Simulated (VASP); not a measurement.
# MnSi with PBEsol + D3(BJ) + U: from relaxation to properties, part 3 of 11

Aim: relax MnSi with PBEsol + D3(BJ) + U, compute its properties on that cell and hold them against experiment. The start is a cell from a database of measured crystal structures.

VASP 6.6.1; PBEsol with D3(BJ), DFT+U (Mn d 5 eV), spin-polarised from a ferromagnetic start; plane waves and PAW (Mn_pv, Si).

Still holding for the runs below: The magnetic state follows from one typed start and may not be the lowest. The k-mesh is coarse for a metal. A U on the itinerant d states of such a compound is hard to justify; it moves the bands at the Fermi level and favours large moments.

So far, moment of the cell, from the last line of the log (μB): step 2 (relaxing cell and atoms (PBEsol + D3(BJ) + U)) 15.3.

The database entry behind the starting cell differs from later determinations by our own check (0.1 to 0.3 % short, probably kX units), so it need not match the best structure at ambient conditions.

### 3. Second relaxation

The basis stayed that of the start cell while the cell moved. A rerun from the cell reached resets it; the error of the finite cutoff stays.

File INCAR:

```
SYSTEM = MnSi
PREC = Accurate
ENCUT = 400
EDIFF = 1E-06
NELM = 100
ISMEAR = 0
SIGMA = 0.05
LREAL = .FALSE.
ALGO = Normal
GGA = PS
IVDW = 12
NBANDS = 56
ISPIN = 2
MAGMOM = 4 4 4 4 0 0 0 0
LDAU = .TRUE.
LDAUTYPE = 2
LDAUL = 2 -1
LDAUU = 5 0
LDAUJ = 0 0
LDAUPRINT = 1
LASPH = .TRUE.
LMAXMIX = 4
LORBIT = 11
LWAVE = .FALSE.
LCHARG = .FALSE.
KPAR = 4
IBRION = 2
NSW = 60
ISIF = 3
EDIFFG = -0.01
```

File POSCAR:

```
MnSi
1.0
    4.9264069004      0.0000000000      0.0000000000
    0.0000000000      4.9264069004      0.0000000000
    0.0000000000      0.0000000000      4.9264069004
Mn Si
4 4
Direct
    0.1474306203      0.1474306203      0.1474306203
    0.3525693797      0.8525693797      0.6474306203
    0.6474306203      0.3525693797      0.8525693797
    0.8525693797      0.6474306203      0.3525693797
    0.8460154756      0.8460154756      0.8460154756
    0.6539845244      0.1539845244      0.3460154756
    0.3460154756      0.6539845244      0.1539845244
    0.1539845244      0.3460154756      0.6539845244
```

File KPOINTS:

```
Automatic mesh
0
Gamma
5 5 5
0 0 0
```

PAW data sets: Mn_pv and Si (PBE family, release 64).

Launch:

```
mpirun -np 4 vasp_std
```

What it wrote:

```text
[banner, memory and clock lines left out]
running    4 mpi-ranks, on    1 nodes
 distrk:  each k-point on    1 cores,    4 groups
 distr:  one band on    1 cores,    1 groups

 POSCAR found type information on POSCAR MnSi
 POSCAR found :  2 types and       8 ions
 [... a notice as in an earlier step ...]

 LDA part: xc-table for (Slater+PW92), standard interpolation
 POSCAR, INCAR and KPOINTS ok, starting setup
 FFT: planning ... GRIDC
 FFT: planning ... GRID_SOFT
 FFT: planning ... GRID
 WAVECAR not read
 entering main loop
       N       E                     dE             d eps       ncg     rms          rms(c)
DAV:   1     0.686645589747E+03    0.68665E+03   -0.30857E+04  2568   0.114E+03
DAV:   2    -0.275878674255E+01   -0.68940E+03   -0.64806E+03  2464   0.369E+02
DAV:   3    -0.489879053802E+02   -0.46229E+02   -0.44495E+02  2752   0.108E+02
DAV:   4    -0.500495380429E+02   -0.10616E+01   -0.10557E+01  2816   0.156E+01
DAV:   5    -0.500657541029E+02   -0.16216E-01   -0.16214E-01  2744   0.219E+00    0.258E+01
DAV:   6    -0.516268005428E+02   -0.15610E+01   -0.47018E+01  2664   0.579E+01    0.331E+01
DAV:   7    -0.489940316989E+02    0.26328E+01   -0.11012E+01  2632   0.283E+01    0.118E+01
DAV:   8    -0.492310204969E+02   -0.23699E+00   -0.92326E-01  3144   0.494E+00    0.742E+00
DAV:   9    -0.491128625809E+02    0.11816E+00   -0.26898E-01  3024   0.338E+00    0.461E+00
DAV:  10    -0.492359771512E+02   -0.12311E+00   -0.71467E-02  2792   0.184E+00    0.219E+00
DAV:  11    -0.492547362542E+02   -0.18759E-01   -0.36410E-02  3056   0.110E+00    0.461E-01
DAV:  12    -0.492551129636E+02   -0.37671E-03   -0.40851E-03  2760   0.270E-01    0.241E-01
DAV:  13    -0.492551844064E+02   -0.71443E-04   -0.23623E-04  2976   0.809E-02    0.888E-02
DAV:  14    -0.492551646664E+02    0.19740E-04   -0.65392E-05  2808   0.485E-02    0.427E-02
DAV:  15    -0.492551633461E+02    0.13204E-05   -0.13267E-05  2528   0.153E-02    0.161E-02
DAV:  16    -0.492551652331E+02   -0.18871E-05   -0.26037E-06  2344   0.935E-03    0.117E-02
DAV:  17    -0.492551658939E+02   -0.66072E-06   -0.55782E-07  1512   0.411E-03
   1 F= -.51704143E+02 E0= -.51702450E+02  d E =-.517041E+02  mag=    15.2730
 curvature:   0.00 expect dE= 0.000E+00 dE for cont linesearch  0.000E+00
 trial: gam= 0.00000 g(F)=  0.894E-05 g(S)=  0.127E-02 ort = 0.000E+00 (trialstep = 0.100E+01)
 search vector abs. value=  0.127E-02
 bond charge predicted
       N       E                     dE             d eps       ncg     rms          rms(c)
DAV:   1    -0.492696586970E+02   -0.14493E-01   -0.34006E-01  2648   0.491E+00    0.154E+00
DAV:   2    -0.492458984226E+02    0.23760E-01   -0.98807E-02  2672   0.295E+00    0.150E+00
DAV:   3    -0.492447288646E+02    0.11696E-02   -0.43716E-03  2640   0.575E-01    0.259E-01
DAV:   4    -0.492440813595E+02    0.64751E-03   -0.93837E-04  2840   0.191E-01    0.141E-01
DAV:   5    -0.492438675655E+02    0.21379E-03   -0.63892E-04  2656   0.105E-01    0.434E-02
DAV:   6    -0.492438608493E+02    0.67161E-05   -0.32181E-05  2688   0.274E-02    0.257E-02
DAV:   7    -0.492438620948E+02   -0.12455E-05   -0.12014E-05  2600   0.202E-02    0.115E-02
DAV:   8    -0.492438617521E+02    0.34274E-06   -0.70679E-07  1640   0.386E-03
   2 F= -.51704798E+02 E0= -.51702947E+02  d E =-.655331E-03  mag=    15.2408
 trial-energy change:   -0.000655  1 .order   -0.000642   -0.001274   -0.000009
 step:   1.0066(harm=  1.0070)  dis= 0.00019  next Energy=   -51.704798 (dE=-0.655E-03)
 reached required accuracy - stopping structural energy minimisation
```

The job ended after 59 s (4 MPI ranks of Intel Xeon Platinum 8488C (Sapphire Rapids), shared host; peak memory 1 GiB; 3.9 min of CPU time).

From OUTCAR (step 3):

```text
  LATTYP: Found a simple cubic cell.
 ALAT       =     4.9264069004

 Found     11 irreducible k-points:

   dimension x,y,z NGX =    32 NGY =   32 NGZ =   32
   dimension x,y,z NGXF=    64 NGYF=   64 NGZF=   64

   ENCUT  =  400.0 eV  29.40 Ry    5.42 a.u.   8.03  8.03  8.03*2*pi/ulx,y,z

   NELECT =      68.0000    total number of electrons

 Edisp (eV)   -2.44898

atom =   1  type =  1  l = 2

 onsite density matrix

spin component  1

  0.9057 -0.0065 -0.0017 -0.0065  0.0006
 -0.0065  0.9057  0.0004 -0.0065 -0.0018
 -0.0017  0.0004  0.9001  0.0014 -0.0000
 -0.0065 -0.0065  0.0014  0.9057  0.0012
  0.0006 -0.0018 -0.0000  0.0012  0.9001

spin component  2

  0.0857  0.0100 -0.0043  0.0100  0.0056
  0.0100  0.0857 -0.0027  0.0100 -0.0065
 -0.0043 -0.0027  0.1103  0.0070  0.0000
  0.0100  0.0100  0.0070  0.0857  0.0009
  0.0056 -0.0065  0.0000  0.0009  0.1103

 occupancies and eigenvectors

  o =  0.0737  v =  0.0000  0.0000  0.0000  0.0000  0.0000  0.2742 -0.7831 -0.1222  0.5089 -0.1940      0.0000  0.0000  0.0000  0.0000  0.0000  0.0000  0.0000  0.0000  0.0000  0.0000
  o =  0.0737  v =  0.0000  0.0000  0.0000  0.0000  0.0000  0.7459 -0.1355  0.1940 -0.6104 -0.1222      0.0000  0.0000  0.0000  0.0000  0.0000  0.0000  0.0000  0.0000  0.0000  0.0000
  o =  0.1057  v =  0.0000  0.0000  0.0000  0.0000  0.0000 -0.5774 -0.5774 -0.0000 -0.5774  0.0000      0.0000  0.0000  0.0000  0.0000  0.0000  0.0000  0.0000  0.0000  0.0000  0.0000
  o =  0.1123  v =  0.0000  0.0000  0.0000  0.0000  0.0000  0.1483 -0.1731  0.0000  0.0248  0.9734      0.0000  0.0000  0.0000  0.0000  0.0000  0.0000  0.0000  0.0000  0.0000  0.0000
  o =  0.1123  v =  0.0000  0.0000  0.0000  0.0000  0.0000 -0.1143 -0.0713  0.9734  0.1856 -0.0000      0.0000  0.0000  0.0000  0.0000  0.0000  0.0000  0.0000  0.0000  0.0000  0.0000
  o =  0.8927  v =  0.5774  0.5774 -0.0000  0.5774  0.0000  0.0000  0.0000  0.0000  0.0000  0.0000      0.0000  0.0000  0.0000  0.0000  0.0000  0.0000  0.0000  0.0000  0.0000  0.0000
  o =  0.8997  v = -0.1328  0.0205 -0.9830  0.1123 -0.0551  0.0000  0.0000  0.0000  0.0000  0.0000      0.0000  0.0000  0.0000  0.0000  0.0000  0.0000  0.0000  0.0000  0.0000  0.0000
  o =  0.8997  v = -0.0530  0.1415 -0.0551 -0.0885  0.9830  0.0000  0.0000  0.0000  0.0000  0.0000      0.0000  0.0000  0.0000  0.0000  0.0000  0.0000  0.0000  0.0000  0.0000  0.0000
  o =  0.9125  v = -0.6957  0.6966  0.1157 -0.0009 -0.1314  0.0000  0.0000  0.0000  0.0000  0.0000      0.0000  0.0000  0.0000  0.0000  0.0000  0.0000  0.0000  0.0000  0.0000  0.0000
  o =  0.9125  v =  0.4027  0.4012 -0.1314 -0.8039 -0.1157  0.0000  0.0000  0.0000  0.0000  0.0000      0.0000  0.0000  0.0000  0.0000  0.0000  0.0000  0.0000  0.0000  0.0000  0.0000

atom =   2  type =  1  l = 2

 onsite density matrix

spin component  1

  0.9057  0.0065 -0.0017  0.0065  0.0006
  0.0065  0.9057 -0.0004 -0.0065  0.0018
 -0.0017 -0.0004  0.9001 -0.0014 -0.0000
  0.0065 -0.0065 -0.0014  0.9057 -0.0012
  0.0006  0.0018 -0.0000 -0.0012  0.9001

spin component  2

  0.0857 -0.0100 -0.0043 -0.0100  0.0056
 -0.0100  0.0857  0.0027  0.0100  0.0065
 -0.0043  0.0027  0.1103 -0.0070 -0.0000
 -0.0100  0.0100 -0.0070  0.0857 -0.0009
  0.0056  0.0065 -0.0000 -0.0009  0.1103

 occupancies and eigenvectors

  o =  0.0737  v =  0.0000  0.0000  0.0000  0.0000  0.0000 -0.1742  0.5844 -0.2079 -0.7586 -0.0967      0.0000  0.0000  0.0000  0.0000  0.0000  0.0000  0.0000  0.0000  0.0000  0.0000
  o =  0.0737  v =  0.0000  0.0000  0.0000  0.0000  0.0000  0.7754  0.5386  0.0967  0.2368 -0.2079      0.0000  0.0000  0.0000  0.0000  0.0000  0.0000  0.0000  0.0000  0.0000  0.0000
  o =  0.1057  v =  0.0000  0.0000  0.0000  0.0000  0.0000 -0.5774  0.5774 -0.0000  0.5774  0.0000      0.0000  0.0000  0.0000  0.0000  0.0000  0.0000  0.0000  0.0000  0.0000  0.0000
  o =  0.1123  v =  0.0000  0.0000  0.0000  0.0000  0.0000 -0.0331 -0.1761 -0.6539  0.1430 -0.7210      0.0000  0.0000  0.0000  0.0000  0.0000  0.0000  0.0000  0.0000  0.0000  0.0000
  o =  0.1123  v =  0.0000  0.0000  0.0000  0.0000  0.0000  0.1843  0.0635 -0.7210  0.1208  0.6539      0.0000  0.0000  0.0000  0.0000  0.0000  0.0000  0.0000  0.0000  0.0000  0.0000
  o =  0.8927  v =  0.5774 -0.5774  0.0000 -0.5774 -0.0000  0.0000  0.0000  0.0000  0.0000  0.0000      0.0000  0.0000  0.0000  0.0000  0.0000  0.0000  0.0000  0.0000  0.0000  0.0000
  o =  0.8997  v = -0.1317 -0.0176 -0.9817 -0.1141 -0.0748  0.0000  0.0000  0.0000  0.0000  0.0000      0.0000  0.0000  0.0000  0.0000  0.0000  0.0000  0.0000  0.0000  0.0000  0.0000
  o =  0.8997  v =  0.0557  0.1419  0.0748 -0.0862 -0.9817  0.0000  0.0000  0.0000  0.0000  0.0000      0.0000  0.0000  0.0000  0.0000  0.0000  0.0000  0.0000  0.0000  0.0000  0.0000
  o =  0.9125  v =  0.7998  0.3300 -0.1707  0.4698  0.0388  0.0000  0.0000  0.0000  0.0000  0.0000      0.0000  0.0000  0.0000  0.0000  0.0000  0.0000  0.0000  0.0000  0.0000  0.0000
  o =  0.9125  v =  0.0807  0.7330  0.0388 -0.6523  0.1707  0.0000  0.0000  0.0000  0.0000  0.0000      0.0000  0.0000  0.0000  0.0000  0.0000  0.0000  0.0000  0.0000  0.0000  0.0000

atom =   3  type =  1  l = 2

 onsite density matrix

spin component  1

  0.9057  0.0065  0.0017 -0.0065 -0.0006
  0.0065  0.9057  0.0004  0.0065 -0.0018
  0.0017  0.0004  0.9001 -0.0014  0.0000
 -0.0065  0.0065 -0.0014  0.9057 -0.0012
[...]
o =  0.0737  v =  0.0000  0.0000  0.0000  0.0000  0.0000 -0.0866 -0.6409  0.1958 -0.7275  0.1193      0.0000  0.0000  0.0000  0.0000  0.0000  0.0000  0.0000  0.0000  0.0000  0.0000
  o =  0.1057  v =  0.0000  0.0000  0.0000  0.0000  0.0000 -0.5774 -0.5774 -0.0000  0.5774 -0.0000      0.0000  0.0000  0.0000  0.0000  0.0000  0.0000  0.0000  0.0000  0.0000  0.0000
  o =  0.1123  v =  0.0000  0.0000  0.0000  0.0000  0.0000 -0.1287 -0.0534 -0.9684 -0.1821  0.0985      0.0000  0.0000  0.0000  0.0000  0.0000  0.0000  0.0000  0.0000  0.0000  0.0000
  o =  0.1123  v =  0.0000  0.0000  0.0000  0.0000  0.0000  0.1360 -0.1794 -0.0985 -0.0434 -0.9684      0.0000  0.0000  0.0000  0.0000  0.0000  0.0000  0.0000  0.0000  0.0000  0.0000
  o =  0.8927  v = -0.5774 -0.5774 -0.0000  0.5774 -0.0000  0.0000  0.0000  0.0000  0.0000  0.0000      0.0000  0.0000  0.0000  0.0000  0.0000  0.0000  0.0000  0.0000  0.0000  0.0000
  o =  0.8997  v =  0.1428 -0.0655 -0.9471  0.0773  0.2689  0.0000  0.0000  0.0000  0.0000  0.0000      0.0000  0.0000  0.0000  0.0000  0.0000  0.0000  0.0000  0.0000  0.0000  0.0000
  o =  0.8997  v =  0.0068 -0.1271  0.2689 -0.1203  0.9471  0.0000  0.0000  0.0000  0.0000  0.0000      0.0000  0.0000  0.0000  0.0000  0.0000  0.0000  0.0000  0.0000  0.0000  0.0000
  o =  0.9125  v =  0.4214  0.3821  0.1345  0.8036  0.1121  0.0000  0.0000  0.0000  0.0000  0.0000      0.0000  0.0000  0.0000  0.0000  0.0000  0.0000  0.0000  0.0000  0.0000  0.0000
  o =  0.9125  v = -0.6845  0.7073 -0.1121  0.0227  0.1345  0.0000  0.0000  0.0000  0.0000  0.0000      0.0000  0.0000  0.0000  0.0000  0.0000  0.0000  0.0000  0.0000  0.0000  0.0000

 E-fermi :   8.8381

 spin component 1
 k-point     1 :       0.0000    0.0000    0.0000
  band No.  band energies     occupation
    ...
     38       5.7056      1.00000
     39       5.7056      1.00000
     40       8.7798      0.95026
     41       8.7798      0.95026
     42       8.7798      0.95026
     43       9.6339      0.00000
     44       9.6339      0.00000
     45      10.2121      0.00000
     46      10.2121      0.00000
     47      10.2121      0.00000
    ...

 k-point     2 :       0.2000    0.0000    0.0000
  band No.  band energies     occupation
    ...
     39       7.2433      1.00000
     40       7.6657      1.00000
     41       8.0445      1.00000
     42       8.5279      1.00000
     43       8.7768      0.95852
     44      10.0883      0.00000
     45      10.5353      0.00000
     46      10.6080      0.00000
     47      11.0291      0.00000
     48      12.0839      0.00000
    ...

 k-point     3 :       0.4000    0.0000    0.0000
  band No.  band energies     occupation
    ...
     38       5.7296      1.00000
     39       7.0729      1.00000
     40       7.4090      1.00000
     41       7.4572      1.00000
     42       7.6273      1.00000
     43       9.7455      0.00000
     44      10.6395      0.00000
     45      11.0559      0.00000
     46      11.0592      0.00000
     47      11.5583      0.00000
    ...

 k-point     4 :       0.2000    0.2000    0.0000
  band No.  band energies     occupation
    ...
     38       6.2278      1.00000
     39       7.0845      1.00000
     40       7.6350      1.00000
     41       7.9331      1.00000
     42       8.6851      0.99999
     43       8.9166      0.01321
     44       9.3420      0.00000
     45      10.6046      0.00000
     46      10.9428      0.00000
     47      11.3918      0.00000
    ...

 Edisp (eV)   -2.46094

  Total      -0.00103    -0.00103    -0.00103     0.00000    -0.00000     0.00000
  in kB      -0.01390    -0.01390    -0.01390     0.00000    -0.00000     0.00000
  external pressure =       -0.01 kB  Pullay stress =        0.00 kB

  energy-cutoff  :      400.00
  volume of cell :      118.99
      direct lattice vectors                 reciprocal lattice vectors
     4.918550627 -0.000000000  0.000000000     0.203311926 -0.000000000 -0.000000000
     0.000000000  4.918550627 -0.000000000     0.000000000  0.203311926 -0.000000000
     0.000000000  0.000000000  4.918550627    -0.000000000  0.000000000  0.203311926

 POSITION                                       TOTAL-FORCE (eV/Angst)
 -----------------------------------------------------------------------------------
      0.72516      0.72516      0.72516        -0.000458     -0.000458     -0.000458
      1.73411      4.19339      3.18444         0.000458      0.000458     -0.000458
      3.18444      1.73411      4.19339        -0.000458      0.000458      0.000458
      4.19339      3.18444      1.73411         0.000458     -0.000458      0.000458
      4.16098      4.16098      4.16098        -0.001792     -0.001792     -0.001792
      3.21684      0.75757      1.70171         0.001792      0.001792     -0.001792
      1.70171      3.21684      0.75757        -0.001792      0.001792      0.001792
      0.75757      1.70171      3.21684         0.001792     -0.001792      0.001792
 -----------------------------------------------------------------------------------
    total drift:                                0.000000     -0.000000      0.000000

  FREE ENERGIE OF THE ION-ELECTRON SYSTEM (eV)
  ---------------------------------------------------
  free  energy   TOTEN  =       -51.7047984505 eV

  energy  without entropy=      -51.7010947460  energy(sigma->0) =      -51.70294660

 total charge
# of ion       s       p       d       tot
------------------------------------------
    1        0.299   6.278   4.972  11.548
    2        0.299   6.278   4.972  11.548
    3        0.299   6.278   4.972  11.548
    4        0.299   6.278   4.972  11.548
    5        0.814   0.805   0.000   1.619
    6        0.814   0.805   0.000   1.619
    7        0.814   0.805   0.000   1.619
    8        0.814   0.805   0.000   1.619
--------------------------------------------------
tot          4.450  28.332  19.888  52.670

 magnetization (x)
# of ion       s       p       d       tot
------------------------------------------
    1        0.014   0.010   4.031   4.055
    2        0.014   0.010   4.031   4.055
    3        0.014   0.010   4.031   4.055
    4        0.014   0.010   4.031   4.055
    5       -0.004  -0.131   0.000  -0.135
    6       -0.004  -0.131   0.000  -0.135
    7       -0.004  -0.131   0.000  -0.135
    8       -0.004  -0.131   0.000  -0.135
--------------------------------------------------
tot          0.041  -0.485  16.123  15.679

[... 5 parts as in an earlier step ...]

[... 10 further parts left out ...]
```

Step by step:

| step | energy less that of the first step (eV) | largest force (eV/Å) | pressure (GPa) | volume (Å³) |
| --- | --- | --- | --- | --- |
| 1 | 0.0000 | 0.0068 | -0.35 | 119.56 |
| 2 | -0.0007 | 0.0031 | 0.00 | 118.99 |

| conventional cell, symmetrised | before | after | change |
| --- | --- | --- | --- |
| a (Å) | 4.926 | 4.919 | -0.2 % |
| b (Å) | 4.926 | 4.919 | -0.2 % |
| c (Å) | 4.926 | 4.919 | -0.2 % |
| volume (Å³/atom) | 14.95 | 14.87 | -0.5 % |

Final coordinates:

```cif
data_structure
_symmetry_space_group_name_H-M 'P 1'
_symmetry_Int_Tables_number 1
_cell_length_a 4.9186
_cell_length_b 4.9186
_cell_length_c 4.9186
_cell_angle_alpha 90.000
_cell_angle_beta 90.000
_cell_angle_gamma 90.000
_cell_volume 118.99
loop_
_atom_site_label
_atom_site_type_symbol
_atom_site_fract_x
_atom_site_fract_y
_atom_site_fract_z
_atom_site_occupancy
Mn1 Mn 0.14743 0.14743 0.14743 1
Mn2 Mn 0.35257 0.85257 0.64743 1
Mn3 Mn 0.64743 0.35257 0.85257 1
Mn4 Mn 0.85257 0.64743 0.35257 1
Si5 Si 0.84598 0.84598 0.84598 1
Si6 Si 0.65402 0.15402 0.34598 1
Si7 Si 0.34598 0.65402 0.15402 1
Si8 Si 0.15402 0.34598 0.65402 1
```

This step gave:

| Item | Value |
| --- | --- |
| free energy (TOTEN) | -51.7048 eV |
| energy at zero smearing | -51.7029 eV |
| Fermi energy | 8.838 eV |
| pressure | -0.00139 GPa |
| moment of the cell, from the last line of the log | 15.24 μB |
| SCF cycles over all ionic steps | 25 |

It ends with a largest force of 0.003 eV/Å and a pressure of 0.00 GPa.

(Part 3 of 11 ends here.)

[Lines on the potential files, build, host, timing and source positions are cut from VASP's logs without a mark.]

[Logs are printed without paths, hosts, clocks, repeated set-up lines and the standing remarks that a program may print on its own settings, such as how far it seeks lower states.]

[Hosts, paths, dates, database ids (printed as entryN), source tags and the programs' standing remarks are cut or masked in the printed files.]

[A measured line is paired with the nearest computed mode of its activity, which favours agreement.]

[In band tables of VASP the shares of atoms and orbitals are scaled to a sum of 1 inside the atoms' spheres.]
